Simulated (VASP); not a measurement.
VASP runs on CdO (space group Fm-3m) share one base input (PBE GGA, plane waves, VASP's PBE PAW potentials (set 64)) and change the settings named in each case.

### INCAR
```
SYSTEM = CdO
PREC = Accurate
ENCUT = 400
EDIFF = 1E-6
NELM = 100
ALGO = Normal
LREAL = .FALSE.
LASPH = .TRUE.
ISMEAR = 0
SIGMA = 0.1
GGA = PE
LMAXMIX = 4
LWAVE = .FALSE.
LCHARG = .FALSE.
ISIF = 2
```

**KPOINTS**
```
Automatic mesh
0
Gamma
10 10 10
0 0 0
```

**POSCAR**
```
CdO
3.3205880
  0.0000000000   0.7071066932   0.7071066932
  0.7071066932   0.0000000000   0.7071066932
  0.7071066932   0.7071066932   0.0000000000
Cd O
1 1
Cart
  0.0000000000   0.0000000000   0.0000000000
  0.7071066932   0.7071066932   0.7071066932
```

POTCAR, in this order: Cd O (PBE.64 set). Program: vasp_std.

```json
[
 {"change": "base run", "E(σ→0) (eV/atom)": "-3.8536", "pressure (GPa)": "3.25", "−TS (eV)": "-0.0003"},
 {"change": "GGA removed, POTCAR Cd O (LDA.64 set)", "E(σ→0) (eV/atom)": "-4.6731", "pressure (GPa)": "-8.66", "−TS (eV)": "-0.0003"},
 {"change": "GGA_COMPAT = .FALSE., LNONCOLLINEAR = .TRUE., LSORBIT = .TRUE., MAGMOM = 0.0 0.0 0.0 0.0 0.0 0.0, program vasp_ncl", "E(σ→0) (eV/atom)": "-3.8662", "pressure (GPa)": "3.20", "−TS (eV)": "-0.0003"},
 {"change": "KPOINTS 6×6×6 Γ-centred mesh", "E(σ→0) (eV/atom)": "-3.8532", "pressure (GPa)": "3.27", "−TS (eV)": "-0.0013"}
]
```
 Energies of different potentials or functionals have different zeros.  At 400 eV the pressure can carry a Pulay error.

Left out are runs that ran out of time, are held back, or changed the cell or the kind of run, fixed moments of cells without a moment, rows past the twelfth, gaps on odd meshes, pressures of charged cells and columns that move by less than the noise.

The structure comes from a computed database's CdO entry; how it stands against other phases isn't given here. The cell was not relaxed at this level, its lattice was scaled by up to 2.5 %.
